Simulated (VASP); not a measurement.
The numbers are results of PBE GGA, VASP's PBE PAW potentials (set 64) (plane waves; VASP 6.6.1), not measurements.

VASP input:

INCAR:
```
ALGO = Fast
EDIFF = 1E-5
EDIFFG = -0.03
ENCUT = 400
GGA = PE
IBRION = 2
ISIF = 2
ISMEAR = 0
LASPH = .TRUE.
LCHARG = .FALSE.
LREAL = .FALSE.
LWAVE = .FALSE.
NELM = 100
NELMIN = 4
NSW = 20
PREC = Normal
SIGMA = 0.05
SYSTEM = SiS2
```

**KPOINTS**
```
Automatic mesh
0
Gamma
6 6 6
0 0 0
```

**POSCAR**
```
SiS2
1
   -3.1720993204     5.5661935761     2.7938752589
    3.1720993204    -5.5661935761     2.7938752589
    3.1720993204     5.5661935761    -2.7938752589
Si S
2 4
Direct
  0.7500000000   0.7500000000   0.0000000000
  0.2500000000   0.2500000000   0.0000000000
  0.8847500000   0.7985600000   0.6833100000
  0.1152500000   0.2014400000   0.3166900000
  0.6152500000   0.2985600000   0.9138100000
  0.3847500000   0.7014400000   0.0861900000
```

POTCAR, in this order: Si S (PBE.64 set). Program: vasp_std.

What VASP printed:

**OUTCAR**
```
 ion  position               nearest neighbor table
   1  0.750  0.750  0.000-   5 2.29   4 2.29   3 2.29   6 2.29   2 2.79   2 2.79
   2  0.250  0.250  0.000-   6 2.29   4 2.29   3 2.29   5 2.29   1 2.79   1 2.79
   3  0.885  0.799  0.683-   1 2.29   2 2.29
   4  0.115  0.201  0.317-   1 2.29   2 2.29
   5  0.615  0.299  0.914-   1 2.29   2 2.29
   6  0.385  0.701  0.086-   2 2.29   1 2.29
  LATTYP: Found a body centered orthorhombic cell.
 ALAT       =     5.5877505178
 B/A-ratio  =     1.1353761448
 C/A-ratio  =     1.9922842147
 Subroutine PRICEL returns:
 Original cell was already a primitive cell.
 Subroutine GETGRP returns: Found  8 space group operations
The static configuration has the point symmetry C_2h.
 The point group associated with its full space group is D_2h.
The dynamic configuration has the point symmetry C_2h.
 Subroutine INISYM returns: Found  8 space group operations
 Subroutine IBZKPT returns following result:
 Found     46 irreducible k-points:

 Following reciprocal coordinates:
            Coordinates               Weight
  0.000000  0.000000  0.000000      1.000000
  0.166667  0.000000  0.000000      4.000000
...
```

File OSZICAR:
```
       N       E                     dE             d eps       ncg     rms          rms(c)
DAV:   1     0.154656461895E+03    0.15466E+03   -0.10744E+04  1840   0.104E+03
DAV:   2    -0.160304075174E+02   -0.17069E+03   -0.16500E+03  2612   0.198E+02
DAV:   3    -0.307389326138E+02   -0.14709E+02   -0.14599E+02  2216   0.660E+01
DAV:   4    -0.311378711952E+02   -0.39894E+00   -0.39781E+00  2416   0.124E+01
DAV:   5    -0.311494805047E+02   -0.11609E-01   -0.11604E-01  2264   0.213E+00    0.140E+01
RMM:   6    -0.304197730965E+02    0.72971E+00   -0.12811E+00  1840   0.484E+00    0.866E+00
RMM:   7    -0.303674424493E+02    0.52331E-01   -0.13756E+00  1840   0.519E+00    0.214E+00
RMM:   8    -0.303478360901E+02    0.19606E-01   -0.15192E-01  1840   0.240E+00    0.429E-01
RMM:   9    -0.303488593072E+02   -0.10232E-02   -0.15503E-02  1922   0.890E-01    0.246E-01
RMM:  10    -0.303493459410E+02   -0.48663E-03   -0.61110E-03  2063   0.427E-01    0.161E-01
RMM:  11    -0.303493398463E+02    0.60947E-05   -0.14438E-03  1857   0.231E-01    0.522E-02
RMM:  12    -0.303492713083E+02    0.68538E-04   -0.48960E-04  1942   0.120E-01    0.248E-02
RMM:  13    -0.303492890413E+02   -0.17733E-04   -0.17511E-04  2042   0.705E-02    0.124E-02
RMM:  14    -0.303492844856E+02    0.45558E-05   -0.39756E-05  1402   0.343E-02
   1 F= -.30349284E+02 E0= -.30349284E+02  d E =-.303493E+02
       N       E                     dE             d eps       ncg     rms          rms(c)
DAV:   1    -0.309985383707E+02   -0.64925E+00   -0.76517E+01  1872   0.445E+01    0.128E+01
RMM:   2    -0.312978208562E+02   -0.29928E+00   -0.36672E+00  1840   0.132E+01    0.181E+00
RMM:   3    -0.313474527935E+02   -0.49632E-01   -0.64760E-01  1842   0.597E+00    0.172E+00
RMM:   4    -0.313527363338E+02   -0.52835E-02   -0.13032E-01  1933   0.260E+00    0.116E+00
RMM:   5    -0.313537245646E+02   -0.98823E-03   -0.30814E-02  1846   0.122E+00    0.123E-01
RMM:   6    -0.313545189417E+02   -0.79438E-03   -0.95083E-03  2203   0.622E-01    0.344E-01
RMM:   7    -0.313546366854E+02   -0.11774E-03   -0.14391E-03  1932   0.218E-01    0.662E-02
RMM:   8    -0.313546386013E+02   -0.19159E-05   -0.60429E-04  1849   0.126E-01    0.450E-02
RMM:   9    -0.313546510392E+02   -0.12438E-04   -0.15279E-04  1832   0.655E-02    0.652E-02
RMM:  10    -0.313546396586E+02    0.11381E-04   -0.27780E-05  1231   0.256E-02    0.232E-02
RMM:  11    -0.313546399382E+02   -0.27960E-06   -0.41480E-05  1479   0.273E-02
   2 F= -.31354640E+02 E0= -.31354640E+02  d E =-.100536E+01
       N       E                     dE             d eps       ncg     rms          rms(c)
DAV:   1    -0.313917057086E+02   -0.37066E-01   -0.10490E+01  2204   0.166E+01    0.323E+00
RMM:   2    -0.314359330173E+02   -0.44227E-01   -0.54945E-01  1840   0.482E+00    0.679E-01
RMM:   3    -0.314443036928E+02   -0.83707E-02   -0.11337E-01  1884   0.228E+00    0.350E-01
RMM:   4    -0.314452667746E+02   -0.96308E-03   -0.21931E-02  1969   0.946E-01    0.233E-01
RMM:   5    -0.314454739766E+02   -0.20720E-03   -0.41602E-03  1948   0.413E-01    0.789E-02
RMM:   6    -0.314455742579E+02   -0.10028E-03   -0.10603E-03  2231   0.199E-01    0.643E-02
RMM:   7    -0.314455855532E+02   -0.11295E-04   -0.12748E-04  1805   0.649E-02    0.561E-02
RMM:   8    -0.314455848850E+02    0.66814E-06   -0.45087E-05  1450   0.356E-02
   3 F= -.31445585E+02 E0= -.31445585E+02  d E =-.109630E+01
```

### OUTCAR
```
------------------------ aborting loop because EDIFF is reached ----------------------------------------
  FORCE on cell =-STRESS in cart. coord.  units (eV):
  Direction    XX          YY          ZZ          XY          YZ          ZX
  --------------------------------------------------------------------------------------
  Total       -0.0229997     -0.0654294     -0.0478366      0.0000000      0.0000000      0.0000000
  in kB       -0.1867501     -0.5312652     -0.3884177      0.0000000      0.0000000      0.0000000
  external PRESSURE =      -0.3688110 kB  Pullay stress =       0.0000000 kB
  volume of cell :      197.32
      direct lattice vectors                 reciprocal lattice vectors
    -3.172099320  5.566193576  2.793875259     0.000000000  0.089827993  0.178962893
     3.172099320 -5.566193576  2.793875259     0.157624321  0.000000000  0.178962893
     3.172099320  5.566193576 -2.793875259     0.157624321  0.089827993  0.000000000
 POSITION                                       TOTAL-FORCE (eV/Angst)
 -----------------------------------------------------------------------------------
      0.00000      0.00000      4.19081         0.000000     -0.000000     -0.000000
      0.00000      0.00000      1.39694         0.000000     -0.000000      0.000000
      2.02088      4.41130      2.79388        -0.001696      0.007702      0.000000
      1.15122      1.15490      0.00000         0.001696     -0.007702      0.000000
      2.02088      6.72109      0.00000        -0.001696     -0.007702      0.000000
      1.15122     -1.15490      2.79388         0.001696      0.007702     -0.000000
 -----------------------------------------------------------------------------------
    total drift:                                0.000000     -0.000000      0.000000
  FREE ENERGIE OF THE ION-ELECTRON SYSTEM (eV)
  ---------------------------------------------------
  free  energy   TOTEN  =       -31.4455848850 eV

  energy  without entropy=      -31.4455848850  energy(sigma->0) =      -31.44558489

 reached required accuracy - stopping structural energy minimisation
```
(Selected blocks of OUTCAR.)

**CONTCAR**
```
SiS2
   1.00000000000000
    -3.1720993204000001    5.5661935760999999    2.7938752589000000
     3.1720993204000001   -5.5661935760999999    2.7938752589000000
     3.1720993204000001    5.5661935760999999   -2.7938752589000000
  Si              S
     2     4
Direct
     0.7500000000000000    0.7500000000000000    0.0000000000000000
     0.2500000000000000    0.2500000000000000    0.0000000000000000
     0.8962577827722571    0.8185399503069791    0.7147977330792362
     0.1037422172277429    0.1814600496930208    0.2852022669207637
     0.6037422172277429    0.3185399503069792    0.9222821675347149
     0.3962577827722570    0.6814600496930209    0.0777178324652850
```

Without a dispersion term in the relaxation, distances and binding between the weakly bound layers, chains or molecules are unreliable, and so is what depends on them.

The structure comes from a computed database's SiS2 entry (Ibam); how it stands against other phases isn't given here. This run relaxes the ions in a fixed cell. Symmetry was kept, so distortions that lower it aren't found.
